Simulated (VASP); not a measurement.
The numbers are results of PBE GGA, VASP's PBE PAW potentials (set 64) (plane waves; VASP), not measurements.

VASP ran on this input.

File KPOINTS:
```
Automatic mesh
0
Gamma
  12 12 10
0 0 0
```

### INCAR
```
# general
SYSTEM  = AlB2
PREC    = Accurate
ENCUT   = 620   # plane-wave cut-off (eV)
LREAL   = .FALSE.   # projection in real space or not
LASPH   = .TRUE.

# electronic loop
EDIFF   = 1E-6
NELM    = 100
ALGO    = Normal

# smearing
ISMEAR  = 1
SIGMA   = 0.1   # width (eV)

# functional
GGA     = PE

# ions
IBRION  = 2
NSW     = 40
ISIF    = 3
EDIFFG  = -0.02   # ionic stop
PSTRESS = 300

# output
LWAVE   = .FALSE.
LCHARG  = .FALSE.
```

### POSCAR
```
AlB2
1
    1.4506761421    -2.5126441502    -0.0000000000
    1.4506761421     2.5126441502     0.0000000000
   -0.0000000000    -0.0000000000     3.1016999834
Al B
1 2
Direct
  0.0000000000   0.0000000000   0.0000000000
  0.3333330000   0.6666670000   0.5000000000
  0.6666670000   0.3333330000   0.5000000000
```

POTCAR, in this order: Al B (PBE.64 set). Program: vasp_std.

Output of the run:

File OSZICAR:
```
       N       E                     dE             d eps       ncg     rms          rms(c)
DAV:   1     0.130166304580E+02    0.13017E+02   -0.44192E+03  1864   0.103E+03
DAV:   2    -0.183648075035E+02   -0.31381E+02   -0.29503E+02  2528   0.145E+02
DAV:   3    -0.187821646914E+02   -0.41736E+00   -0.41414E+00  2344   0.195E+01
DAV:   4    -0.187834117763E+02   -0.12471E-02   -0.12471E-02  2880   0.907E-01
DAV:   5    -0.187834132798E+02   -0.15034E-05   -0.15048E-05  2432   0.166E-02    0.614E+00
DAV:   6    -0.172655056737E+02    0.15179E+01   -0.30122E+00  2056   0.110E+01    0.296E+00
DAV:   7    -0.170234992029E+02    0.24201E+00   -0.11676E+00  2392   0.677E+00    0.986E-01
DAV:   8    -0.170203011333E+02    0.31981E-02   -0.28612E-02  2088   0.164E+00    0.284E-01
DAV:   9    -0.170192942569E+02    0.10069E-02   -0.67643E-03  2232   0.518E-01    0.711E-02
DAV:  10    -0.170192572583E+02    0.36999E-04   -0.21072E-04  2192   0.124E-01    0.357E-02
DAV:  11    -0.170192577087E+02   -0.45048E-06   -0.77671E-06  2688   0.264E-02
   1 F= -.12785345E+02 E0= -.12785381E+02  d E =-.127853E+02
```

### OUTCAR
```
------------------------ aborting loop because EDIFF is reached ----------------------------------------
  FORCE on cell =-STRESS in cart. coord.  units (eV):
  Direction    XX          YY          ZZ          XY          YZ          ZX
  --------------------------------------------------------------------------------------
  Total        4.2624474      4.2624453      4.2498591      0.0000000     -0.0000000     -0.0000000
  in kB      302.0218598    302.0217075    301.1298964      0.0000000     -0.0000000     -0.0000000
  external PRESSURE =       1.7244879 kB  Pullay stress =     300.0000000 kB
  volume of cell :       22.61
      direct lattice vectors                 reciprocal lattice vectors
     1.450676142 -2.512644150  0.000000000     0.344666866 -0.198993558  0.000000000
     1.450676142  2.512644150  0.000000000     0.344666866  0.198993558  0.000000000
     0.000000000  0.000000000  3.101699983     0.000000000  0.000000000  0.322403845
 POSITION                                       TOTAL-FORCE (eV/Angst)
 -----------------------------------------------------------------------------------
      0.00000      0.00000      0.00000         0.000000      0.000000      0.000000
      1.45068      0.83755      1.55085        -0.000000      0.000000      0.000000
      1.45068     -0.83755      1.55085         0.000000      0.000000      0.000000
 -----------------------------------------------------------------------------------
    total drift:                                0.000000     -0.000000      0.000000
  FREE ENERGIE OF THE ION-ELECTRON SYSTEM (eV)
  ---------------------------------------------------
  free  energy   TOTEN  =       -17.0192577087 eV

  energy  without entropy=      -17.0193668282  energy(sigma->0) =      -17.01929408
  enthalpy is  TOTEN    =       -12.7853448917 eV   P V=        4.2339128171

 reached required accuracy - stopping structural energy minimisation
```
(Selected blocks of OUTCAR.)

The compound is AlB2 in the AlB2 type structure. It was relaxed first under an external pressure of 30 GPa. The electron count is odd and the run is not spin-polarised, which forces a metal.
